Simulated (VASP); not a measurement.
OSZICAR of a VASP run on KBr (rock salt):

OSZICAR:
```
       N       E                     dE             d eps       ncg     rms          rms(c)
DAV:   1     0.115240853618E+03    0.11524E+03   -0.78512E+03   840   0.126E+03
DAV:   2     0.177704471301E+01   -0.11346E+03   -0.10506E+03   984   0.303E+02
DAV:   3    -0.346148399243E+01   -0.52385E+01   -0.52076E+01  1096   0.589E+01
DAV:   4    -0.366432831839E+01   -0.20284E+00   -0.20261E+00  1380   0.105E+01
DAV:   5    -0.366724999530E+01   -0.29217E-02   -0.29216E-02  1076   0.115E+00    0.136E+01
DAV:   6    -0.350942090756E+01    0.15783E+00   -0.24338E-01  1024   0.353E+00    0.899E+00
DAV:   7    -0.350195137576E+01    0.74695E-02   -0.23258E-01  1060   0.339E+00    0.131E+00
DAV:   8    -0.349793296152E+01    0.40184E-02   -0.36685E-02  1004   0.181E+00    0.233E-01
DAV:   9    -0.349813442656E+01   -0.20147E-03   -0.14346E-03  1096   0.314E-01    0.101E-01
DAV:  10    -0.349824764120E+01   -0.11321E-03   -0.20792E-04  1056   0.147E-01    0.598E-02
DAV:  11    -0.349826043138E+01   -0.12790E-04   -0.39620E-05  1016   0.654E-02    0.129E-02
DAV:  12    -0.349826124779E+01   -0.81641E-06   -0.31519E-06  1096   0.162E-02
   1 F= 0.73949776E+01 E0= 0.73949776E+01  d E =0.739498E+01
```

**Question.** Which electronic solver shows in the log?

**Answer.** It is blocked Davidson (ALGO = Normal, or the opening steps of other solvers). The INCAR had ALGO = Normal.

**Question.** Can the final energy be trusted as converged?

**Answer.** The run converged. It stopped with EDIFF = 1E-6, NELM = 100, NSW = 40 and EDIFFG = -0.02 after 1 ionic step (PBE GGA, plane waves, VASP's PBE PAW potentials (set 64)).

The compound is KBr in the rock salt structure. This run relaxes it under an external pressure of 45 GPa, so F and E0 in the last line are enthalpies (E + pV), while the DAV lines give the energy without pV. At this pressure real KBr takes the CsCl structure; the rock salt cell is held by its symmetry.
